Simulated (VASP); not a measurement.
A VASP calculation is set up with these files.

KPOINTS:
```
Automatic mesh
0
Gamma
8 8 8
0 0 0
```

**INCAR**
```
SYSTEM = SiC
PREC = Accurate
ENCUT = 520
EDIFF = 1E-6
NELM = 100
ALGO = Normal
LREAL = .FALSE.
LASPH = .TRUE.
ISMEAR = 0
SIGMA = 0.05
GGA = PE
LWAVE = .FALSE.
LCHARG = .FALSE.
ISIF = 2
IBRION = 2
NSW = 40
EDIFFG = 0.01
```

POSCAR:
```
SiC
1
    0.0000000000     2.2236000000     2.2236000000
    2.2236000000     0.0000000000     2.2236000000
    2.2236000000     2.2236000000     0.0000000000
Si C
1 1
Direct
 -0.0157402411   0.0157402411   0.0382262997
  0.2500000000   0.2500000000   0.2500000000
```

POTCAR, in this order: Si C (PBE.64 set). Program: vasp_std.

Output

standard output:
```
 POSCAR found type information on POSCAR SiC
 POSCAR found :  2 types and       2 ions
 Reading from existing POTCAR
 Reading from existing POTCAR
 LDA part: xc-table for (Slater+PW92), standard interpolation
 POSCAR, INCAR and KPOINTS ok, starting setup
 WAVECAR not read
 entering main loop
       N       E                     dE             d eps       ncg     rms          rms(c)
DAV:   1     0.481132230519E+01    0.48113E+01   -0.39786E+03  4256   0.834E+02
DAV:   2    -0.162494179071E+02   -0.21061E+02   -0.19938E+02  6072   0.107E+02
DAV:   3    -0.166330106870E+02   -0.38359E+00   -0.38359E+00  4768   0.179E+01
DAV:   4    -0.166344350235E+02   -0.14243E-02   -0.14243E-02  6728   0.118E+00
DAV:   5    -0.166344355695E+02   -0.54597E-06   -0.54597E-06  4840   0.184E-02    0.834E+00
DAV:   6    -0.149350208524E+02    0.16994E+01   -0.77406E+00  4456   0.154E+01    0.360E+00
DAV:   7    -0.148973979551E+02    0.37623E-01   -0.27803E-01  6536   0.389E+00    0.169E+00
DAV:   8    -0.148897560865E+02    0.76419E-02   -0.18782E-02  4256   0.126E+00    0.173E-01
DAV:   9    -0.148900402577E+02   -0.28417E-03   -0.10369E-03  6840   0.269E-01    0.107E-01
DAV:  10    -0.148901583629E+02   -0.11811E-03   -0.25702E-04  5968   0.124E-01    0.236E-02
DAV:  11    -0.148901603314E+02   -0.19684E-05   -0.44459E-05  5488   0.423E-02    0.723E-03
DAV:  12    -0.148901606738E+02   -0.34242E-06   -0.17812E-06  4112   0.119E-02
   1 F= -.14890161E+02 E0= -.14890161E+02  d E =-.148902E+02
 bond charge predicted
       N       E                     dE             d eps       ncg     rms          rms(c)
DAV:   1    -0.149870555463E+02   -0.96895E-01   -0.32351E+01  4176   0.515E+01    0.134E+00
DAV:   2    -0.149851240217E+02    0.19315E-02   -0.34734E-01  7048   0.573E+00    0.686E-01
DAV:   3    -0.149736322166E+02    0.11492E-01   -0.51573E-02  4560   0.176E+00    0.130E-01
DAV:   4    -0.149738727178E+02   -0.24050E-03   -0.35638E-03  5648   0.537E-01    0.969E-02
DAV:   5    -0.149738701156E+02    0.26022E-05   -0.24671E-04  5688   0.112E-01    0.332E-02
DAV:   6    -0.149738769819E+02   -0.68664E-05   -0.17598E-05  5544   0.392E-02    0.650E-03
DAV:   7    -0.149738774248E+02   -0.44290E-06   -0.10677E-06  3832   0.966E-03
   2 F= -.14973877E+02 E0= -.14973877E+02  d E =-.837168E-01
 trial-energy change:   -0.083717  1 .order   -0.098458   -0.465264    0.268348
 bond charge predicted
       N       E                     dE             d eps       ncg     rms          rms(c)
DAV:   1    -0.150301623107E+02   -0.56285E-01   -0.50772E+00  4176   0.204E+01    0.512E-01
DAV:   2    -0.150293930977E+02    0.76921E-03   -0.47259E-02  6960   0.210E+00    0.259E-01
DAV:   3    -0.150277298713E+02    0.16632E-02   -0.77863E-03  4576   0.699E-01    0.422E-02
DAV:   4    -0.150277694546E+02   -0.39583E-04   -0.51908E-04  5672   0.210E-01    0.350E-02
DAV:   5    -0.150277720346E+02   -0.25800E-05   -0.18285E-05  5824   0.380E-02    0.798E-03
DAV:   6    -0.150277727390E+02   -0.70445E-06   -0.16908E-06  4680   0.128E-02
   3 F= -.15027773E+02 E0= -.15027773E+02  d E =-.137612E+00
 reached required accuracy - stopping structural energy minimisation
```

### OUTCAR
```
------------------------ aborting loop because EDIFF is reached ----------------------------------------
  FORCE on cell =-STRESS in cart. coord.  units (eV):
  Direction    XX          YY          ZZ          XY          YZ          ZX
  --------------------------------------------------------------------------------------
  Total       -1.2179528     -1.2176855     -1.2251765     -0.1078253      0.0217003     -0.0055780
  in kB      -88.7444182    -88.7249430    -89.2707658     -7.8565389      1.5811643     -0.4064336
  external PRESSURE =     -88.9133757 kB  Pullay stress =       0.0000000 kB
  volume of cell :       21.99
      direct lattice vectors                 reciprocal lattice vectors
     0.000000000  2.223600000  2.223600000    -0.224860586  0.224860586  0.224860586
     2.223600000  0.000000000  2.223600000     0.224860586 -0.224860586  0.224860586
     2.223600000  2.223600000  0.000000000     0.224860586  0.224860586 -0.224860586
  FREE ENERGIE OF THE ION-ELECTRON SYSTEM (eV)
  ---------------------------------------------------
  free  energy   TOTEN  =       -15.0277727390 eV

  energy  without entropy=      -15.0277727390  energy(sigma->0) =      -15.02777274

 reached required accuracy - stopping structural energy minimisation
```
(Selected blocks of OUTCAR.)

Question: The run ends quietly. Is anything wrong with it?

Answer: The cause: EDIFFG is positive, so the stop tests the energy change and not the forces. The run ends without an error. Against the sound run, the energy per atom (σ→0) goes up by 0.002 eV/atom; the pressure increases by 0.04 GPa; the band gap decreases by 0.10 eV. To mend it, set EDIFFG = -0.01.

The mended run (PBE GGA, plane waves, VASP's PBE PAW potentials (set 64)) converges, and its OSZICAR ends with
```
   7 F= -.15031393E+02 E0= -.15031393E+02  d E =-.862676E-04
```

The compound is SiC in the zinc blende structure. In the starting cell atoms are displaced from their ideal sites.
